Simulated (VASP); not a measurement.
These are PBEsol GGA, VASP's PBE PAW potentials (set 64) (plane waves; VASP 6.6.1) values and carry that method's errors.

The input files of a VASP run:

**POSCAR**
```
Ge2Sb2Te5
1.0
  4.2368999013   0.0000000000   0.0000000000
 -2.1184499506   3.6692627421   0.0000000000
  0.0000000000   0.0000000000  16.7891302755
Te Sb Ge
5 2 2
Direct
  0.0000000000   0.0000000000   0.0000000000
  0.3333330000   0.6666670000   0.2192366774
  0.6666670000   0.3333330000   0.7807633226
  0.6666670000   0.3333330000   0.4221178654
  0.3333330000   0.6666670000   0.5778821346
  0.6666670000   0.3333330000   0.1177845918
  0.3333330000   0.6666670000   0.8822154082
  0.0000000000   0.0000000000   0.3409328865
  0.0000000000   0.0000000000   0.6590671135
```

**KPOINTS**
```
Automatic mesh
0
Gamma
6 6 2
0 0 0
```

### INCAR
```
! general
SYSTEM   =  Ge2Sb2Te5
PREC     =  Accurate
ENCUT    =  400
LREAL    =  .FALSE.
LASPH    =  .TRUE.

! electronic loop
EDIFF    =  1E-6
NELM     =  100
ALGO     =  Normal
LMAXMIX  =  4

! smearing
ISMEAR   =  0
SIGMA    =  0.05

! functional
GGA      =  PS

! ions
IBRION   =  2
NSW      =  60
ISIF     =  3
EDIFFG   =  -0.02

! output
LWAVE    =  .FALSE.
LCHARG   =  .FALSE.
```

POTCAR, in this order: Te Sb Ge_d (PBE.64 set). Program: vasp_std.

Output of the run:

File OUTCAR:
```
 ion  position               nearest neighbor table
   1  0.000  0.000  0.000-   6 3.15   7 3.15   7 3.15   6 3.15   6 3.15   7 3.15
   2  0.333  0.667  0.219-   6 2.98   6 2.98   6 2.98   8 3.19   8 3.19   8 3.19
   3  0.667  0.333  0.781-   7 2.98   7 2.98   7 2.98   9 3.19   9 3.19   9 3.19
   4  0.667  0.333  0.422-   8 2.80   8 2.80   8 2.80   5 3.58   5 3.58   5 3.58
   5  0.333  0.667  0.578-   9 2.80   9 2.80   9 2.80   4 3.58   4 3.58   4 3.58
   6  0.667  0.333  0.118-   2 2.98   2 2.98   2 2.98   1 3.15   1 3.15   1 3.15
   7  0.333  0.667  0.882-   3 2.98   3 2.98   3 2.98   1 3.15   1 3.15   1 3.15
   8  0.000  0.000  0.341-   4 2.80   4 2.80   4 2.80   2 3.19   2 3.19   2 3.19
   9  0.000  0.000  0.659-   5 2.80   5 2.80   5 2.80   3 3.19   3 3.19   3 3.19
  LATTYP: Found a hexagonal cell.
 ALAT       =     4.2368999013
 C/A-ratio  =     3.9625978113
 Subroutine PRICEL returns:
 Original cell was already a primitive cell.
 Subroutine GETGRP returns: Found 12 space group operations
The static configuration has the point symmetry D_3d.
The dynamic configuration has the point symmetry D_3d.
 Subroutine INISYM returns: Found 12 space group operations
 Subroutine IBZKPT returns following result:
 Found     14 irreducible k-points:

 Following reciprocal coordinates:
            Coordinates               Weight
  0.000000  0.000000  0.000000      1.000000
  0.166667  0.000000  0.000000      6.000000
  0.333333  0.000000  0.000000      6.000000
  0.500000  0.000000  0.000000      3.000000
  0.166667  0.166667  0.000000      6.000000
  0.333333  0.166667  0.000000     12.000000
  0.333333  0.333333  0.000000      2.000000
  0.000000  0.000000  0.500000      1.000000
  0.166667  0.000000  0.500000      6.000000
  0.333333  0.000000  0.500000      6.000000
  0.500000  0.000000  0.500000      3.000000
  0.166667  0.166667  0.500000      6.000000
  0.333333  0.166667  0.500000     12.000000
  0.333333  0.333333  0.500000      2.000000
   k-points           NKPTS =     14   k-points in BZ     NKDIM =     14   number of bands    NBANDS=     40
   number of dos      NEDOS =    301   number of ions     NIONS =      9
...
```

### OSZICAR
```
...
DAV:   1     0.541229271138E+03    0.54123E+03   -0.24056E+04  1376   0.196E+03
DAV:   2     0.513760455415E+02   -0.48985E+03   -0.47627E+03  1208   0.557E+02
DAV:   3    -0.324134444507E+02   -0.83789E+02   -0.81594E+02  1360   0.149E+02
DAV:   4    -0.375224919842E+02   -0.51090E+01   -0.50799E+01  1376   0.449E+01
DAV:   5    -0.376844674100E+02   -0.16198E+00   -0.16186E+00  1496   0.819E+00    0.130E+01
DAV:   6    -0.375218376771E+02    0.16263E+00   -0.15302E+00  1696   0.516E+00    0.944E+00
DAV:   7    -0.377659797743E+02   -0.24414E+00   -0.33277E+00  1512   0.707E+00    0.234E+00
DAV:   8    -0.374228354588E+02    0.34314E+00   -0.13734E+00  1552   0.479E+00    0.763E-01
DAV:   9    -0.374346133720E+02   -0.11778E-01   -0.17251E-01  1296   0.139E+00    0.694E-01
DAV:  10    -0.374326916640E+02    0.19217E-02   -0.11030E-02  1440   0.437E-01    0.619E-01
DAV:  11    -0.374325332763E+02    0.15839E-03   -0.10812E-03  1312   0.164E-01    0.421E-01
DAV:  12    -0.374310673705E+02    0.14659E-02   -0.25827E-03  1440   0.197E-01    0.221E-01
DAV:  13    -0.374309031756E+02    0.16419E-03   -0.11023E-03  1464   0.101E-01    0.136E-01
DAV:  14    -0.374309274979E+02   -0.24322E-04   -0.83150E-05  1120   0.345E-02    0.129E-01
DAV:  15    -0.374309149482E+02    0.12550E-04   -0.10513E-05  1400   0.150E-02    0.121E-01
DAV:  16    -0.374308814695E+02    0.33479E-04   -0.70479E-04  1400   0.821E-02    0.159E-01
DAV:  17    -0.374308888071E+02   -0.73375E-05   -0.12973E-04  1200   0.403E-02    0.194E-01
DAV:  18    -0.374308886770E+02    0.13008E-06   -0.48733E-06  1248   0.107E-02
   1 F= -.37430889E+02 E0= -.37428635E+02  d E =-.374309E+02
       N       E                     dE             d eps       ncg     rms          rms(c)
DAV:   1    -0.374644772352E+02   -0.33588E-01   -0.12894E+00  1512   0.668E+00    0.999E-01
DAV:   2    -0.374501709708E+02    0.14306E-01   -0.47583E-02  1576   0.176E+00    0.574E-01
DAV:   3    -0.374453973117E+02    0.47737E-02   -0.16829E-02  1584   0.713E-01    0.310E-01
DAV:   4    -0.374431907094E+02    0.22066E-02   -0.11850E-02  1496   0.548E-01    0.103E-01
DAV:   5    -0.374429261929E+02    0.26452E-03   -0.31644E-03  1368   0.275E-01    0.105E-01
DAV:   6    -0.374429406550E+02   -0.14462E-04   -0.44786E-04  1360   0.112E-01    0.733E-02
DAV:   7    -0.374429176877E+02    0.22967E-04   -0.93226E-05  1344   0.642E-02    0.299E-02
DAV:   8    -0.374429161848E+02    0.15030E-05   -0.20638E-05  1384   0.319E-02    0.137E-02
DAV:   9    -0.374429160203E+02    0.16445E-06   -0.18981E-06   728   0.984E-03
   2 F= -.37442916E+02 E0= -.37440694E+02  d E =-.120273E-01
       N       E                     dE             d eps       ncg     rms          rms(c)
DAV:   1    -0.374476863951E+02   -0.47702E-02   -0.22280E-01  1496   0.274E+00    0.413E-01
DAV:   2    -0.374452782070E+02    0.24082E-02   -0.85981E-03  1576   0.763E-01    0.236E-01
DAV:   3    -0.374444608517E+02    0.81736E-03   -0.29101E-03  1608   0.306E-01    0.127E-01
DAV:   4    -0.374440844391E+02    0.37641E-03   -0.20325E-03  1536   0.241E-01    0.455E-02
DAV:   5    -0.374440327104E+02    0.51729E-04   -0.57155E-04  1328   0.118E-01    0.437E-02
DAV:   6    -0.374440342211E+02   -0.15108E-05   -0.87294E-05  1352   0.550E-02    0.272E-02
DAV:   7    -0.374440306371E+02    0.35840E-05   -0.13448E-05  1376   0.240E-02    0.135E-02
DAV:   8    -0.374440302944E+02    0.34268E-06   -0.33273E-06  1072   0.121E-02
   3 F= -.37444030E+02 E0= -.37441833E+02  d E =-.131416E-01
       N       E                     dE             d eps       ncg     rms          rms(c)
DAV:   1    -0.374918180683E+02   -0.47787E-01   -0.11957E+00  1528   0.785E+00    0.144E+00
DAV:   2    -0.374625974078E+02    0.29221E-01   -0.69781E-02  1576   0.243E+00    0.757E-01
DAV:   3    -0.374544175543E+02    0.81799E-02   -0.24778E-02  1448   0.886E-01    0.413E-01
DAV:   4    -0.374507143095E+02    0.37032E-02   -0.19249E-02  1560   0.696E-01    0.215E-01
DAV:   5    -0.374493292946E+02    0.13850E-02   -0.77090E-03  1560   0.406E-01    0.157E-01
DAV:   6    -0.374493938913E+02   -0.64597E-04   -0.11003E-03  1296   0.166E-01    0.168E-01
DAV:   7    -0.374493533221E+02    0.40569E-04   -0.13947E-04  1432   0.690E-02    0.797E-02
DAV:   8    -0.374493489822E+02    0.43399E-05   -0.46340E-05  1488   0.463E-02    0.217E-02
DAV:   9    -0.374493482603E+02    0.72196E-06   -0.71617E-06  1256   0.209E-02
   4 F= -.37449348E+02 E0= -.37447285E+02  d E =-.531797E-02
       N       E                     dE             d eps       ncg     rms          rms(c)
DAV:   1    -0.374494037357E+02   -0.54754E-04   -0.18617E-03  1480   0.318E-01    0.603E-02
DAV:   2    -0.374493601532E+02    0.43583E-04   -0.13379E-04  1560   0.109E-01    0.291E-02
DAV:   3    -0.374493487128E+02    0.11440E-04   -0.57321E-05  1376   0.425E-02    0.168E-02
DAV:   4    -0.374493419950E+02    0.67177E-05   -0.32556E-05  1328   0.305E-02    0.787E-03
DAV:   5    -0.374493406627E+02    0.13323E-05   -0.11225E-05  1216   0.160E-02    0.701E-03
DAV:   6    -0.374493408111E+02   -0.14834E-06   -0.15067E-06   768   0.911E-03
   5 F= -.37449341E+02 E0= -.37447284E+02  d E =-.531052E-02
       N       E                     dE             d eps       ncg     rms          rms(c)
DAV:   1    -0.374499469077E+02   -0.60624E-03   -0.18762E-02  1128   0.703E-01    0.130E-01
DAV:   2    -0.374498046927E+02    0.14222E-03   -0.11182E-03  1512   0.255E-01    0.708E-02
DAV:   3    -0.374497194462E+02    0.85247E-04   -0.11938E-04  1688   0.842E-02    0.399E-02
DAV:   4    -0.374496971843E+02    0.22262E-04   -0.64792E-05  1464   0.567E-02    0.197E-02
DAV:   5    -0.374496927339E+02    0.44504E-05   -0.44817E-05  1456   0.329E-02    0.685E-03
DAV:   6    -0.374496921110E+02    0.62291E-06   -0.90954E-06  1192   0.153E-02
   6 F= -.37449692E+02 E0= -.37447669E+02  d E =-.351300E-03
       N       E                     dE             d eps       ncg     rms          rms(c)
DAV:   1    -0.374510538135E+02   -0.13611E-02   -0.76138E-02  1128   0.142E+00    0.261E-01
DAV:   2    -0.374504825374E+02    0.57128E-03   -0.45626E-03  1520   0.496E-01    0.141E-01
DAV:   3    -0.374501330845E+02    0.34945E-03   -0.42624E-04  1680   0.154E-01    0.814E-02
DAV:   4    -0.374500366643E+02    0.96420E-04   -0.19897E-04  1712   0.101E-01    0.347E-02
DAV:   5    -0.374500290700E+02    0.75943E-05   -0.13557E-04  1456   0.583E-02    0.131E-02
DAV:   6    -0.374500252909E+02    0.37791E-05   -0.38157E-05  1336   0.305E-02    0.133E-02
DAV:   7    -0.374500249919E+02    0.29906E-06   -0.70186E-06  1128   0.136E-02
   7 F= -.37450025E+02 E0= -.37448087E+02  d E =-.684181E-03
       N       E                     dE             d eps       ncg     rms          rms(c)
DAV:   1    -0.374500682124E+02   -0.42921E-04   -0.26766E-03  1136   0.265E-01    0.492E-02
DAV:   2    -0.374500484927E+02    0.19720E-04   -0.15730E-04  1504   0.981E-02    0.268E-02
DAV:   3    -0.374500366768E+02    0.11816E-04   -0.18487E-05  1664   0.333E-02    0.152E-02
DAV:   4    -0.374500334437E+02    0.32331E-05   -0.10092E-05  1320   0.224E-02    0.804E-03
DAV:   5    -0.374500326549E+02    0.78877E-06   -0.67455E-06  1088   0.132E-02
   8 F= -.37450033E+02 E0= -.37448112E+02  d E =-.691844E-03
       N       E                     dE             d eps       ncg     rms          rms(c)
DAV:   1    -0.374501848664E+02   -0.15142E-03   -0.12161E-02  1128   0.554E-01    0.534E-02
DAV:   2    -0.374501897997E+02   -0.49333E-05   -0.52546E-04  1480   0.135E-01    0.307E-02
DAV:   3    -0.374501792148E+02    0.10585E-04   -0.12207E-04  1376   0.565E-02    0.229E-02
DAV:   4    -0.374501689620E+02    0.10253E-04   -0.23786E-05  1272   0.316E-02    0.913E-03
DAV:   5    -0.374501685222E+02    0.43980E-06   -0.85862E-06  1240   0.162E-02
   9 F= -.37450169E+02 E0= -.37448225E+02  d E =-.135867E-03
```

**OUTCAR**
```
------------------------ aborting loop because EDIFF is reached ----------------------------------------
  FORCE on cell =-STRESS in cart. coord.  units (eV):
  Direction    XX          YY          ZZ          XY          YZ          ZX
  --------------------------------------------------------------------------------------
  Total       -0.0257548     -0.0257548     -0.0777089     -0.0000000      0.0000000     -0.0000000
  in kB       -0.1580808     -0.1580808     -0.4769713     -0.0000000      0.0000000     -0.0000000
  external PRESSURE =      -0.2643776 kB  Pullay stress =       0.0000000 kB
  volume of cell :      261.03
      direct lattice vectors                 reciprocal lattice vectors
     4.201551281 -0.000000000 -0.000000000     0.238007329  0.137413603  0.000000000
    -2.100775640  3.638649944  0.000000000     0.000000000  0.274827207 -0.000000000
    -0.000000000  0.000000000 17.074160010     0.000000000 -0.000000000  0.058568035
 POSITION                                       TOTAL-FORCE (eV/Angst)
 -----------------------------------------------------------------------------------
     -2.10078      3.63865      0.00000        -0.000000     -0.000000      0.000000
     -0.00000      2.42577      3.75165         0.000000     -0.000000     -0.004876
      2.10078      1.21288     13.32251        -0.000000      0.000000      0.004876
      2.10078      1.21288      7.20939        -0.000000      0.000000     -0.011916
     -0.00000      2.42577      9.86477         0.000000     -0.000000      0.011916
      2.10078      1.21288      2.00568         0.000000      0.000000     -0.008062
     -0.00000      2.42577     15.06848        -0.000000     -0.000000      0.008062
     -0.00000      0.00000      5.80189         0.000000     -0.000000     -0.017200
     -0.00000      0.00000     11.27227        -0.000000      0.000000      0.017200
 -----------------------------------------------------------------------------------
    total drift:                               -0.000000     -0.000000      0.000000
  FREE ENERGIE OF THE ION-ELECTRON SYSTEM (eV)
  ---------------------------------------------------
  free  energy   TOTEN  =       -37.4501685222 eV

  energy  without entropy=      -37.4462819772  energy(sigma->0) =      -37.44822525

 reached required accuracy - stopping structural energy minimisation
```
(Selected blocks of OUTCAR.)

File CONTCAR:
```
Ge2Sb2Te5
   1.00000000000000
     4.2015512810741305   -0.0000000000004806   -0.0000000000000000
    -2.1007756404878988    3.6386499441376010    0.0000000000000000
    -0.0000000000000001    0.0000000000000000   17.0741600095024921
  Te              Sb              Ge
     5     2     2
Direct
     0.0000000000000000    1.0000000000000000    0.0000000000000000
     0.3333330000000032    0.6666669999999968    0.2197266355448176
     0.6666669999999968    0.3333330000000032    0.7802733644551826
     0.6666669999999968    0.3333330000000032    0.4222396588075279
     0.3333330000000032    0.6666669999999968    0.5777603411924720
     0.6666669999999968    0.3333330000000032    0.1174686440912436
     0.3333330000000032    0.6666669999999968    0.8825313559087564
     0.0000000000000000    0.0000000000000000    0.3398053456446676
     0.0000000000000000    0.0000000000000000    0.6601946543553323
```

### OUTCAR
```
 val. band max:        6.7543450192   @ k =   0.5000   0.0000   0.5000

 cond. band min:       6.7960943132   @ k =   0.1667   0.0000   0.0000


 Fermi energy:         6.7906803265

 k-point     1 :       0.0000    0.0000    0.0000
  band No.  band energies     occupation
      1     -18.0530      2.00000
      2     -18.0530      2.00000
      3     -18.0530      2.00000
      4     -18.0530      2.00000
      5     -18.0398      2.00000
      6     -18.0398      2.00000
      7     -18.0397      2.00000
      8     -18.0397      2.00000
      9     -18.0354      2.00000
     10     -18.0354      2.00000
     11      -6.9771      2.00000
     12      -6.6059      2.00000
     13      -6.2297      2.00000
     14      -5.4141      2.00000
     15      -5.2969      2.00000
     16      -2.6436      2.00000
     17      -1.5891      2.00000
     18       0.1908      2.00000
     19       0.4846      2.00000
     20       3.9005      2.00000
     21       4.4514      2.00000
     22       4.4514      2.00000
     23       4.5445      2.00000
     24       4.5780      2.00000
     25       4.5781      2.00000
     26       4.9077      2.00000
     27       4.9077      2.00000
     28       5.0823      2.00000
     29       5.0823      2.00000
     30       5.2985      2.00000
     31       5.2985      2.00000
     32       5.4419      2.00000
     33       5.7537      2.00000
     34       6.6841      1.99742
     35       6.8008      0.77484
     36       6.8008      0.77440
     37       7.3357      0.00000
     38       7.7536      0.00000
     39       7.7536      0.00000
     40       7.8741      0.00000

 k-point     2 :       0.1667    0.0000    0.0000
  band No.  band energies     occupation
      1     -18.0537      2.00000
      2     -18.0537      2.00000
      3     -18.0524      2.00000
      4     -18.0524      2.00000
      5     -18.0402      2.00000
      6     -18.0401      2.00000
      7     -18.0398      2.00000
      8     -18.0397      2.00000
...
```

Unless said otherwise, spin-orbit coupling is left out, though it shifts the bands of the heavy elements here.

The structure was generated: Ge2Sb2Te5 was put into the Ge2Sb2Te5-Petrov type (P-3m1), which need not be its known phase. This run relaxes it. Symmetry was kept, so distortions that lower it aren't found. The start is the result of an earlier pass.
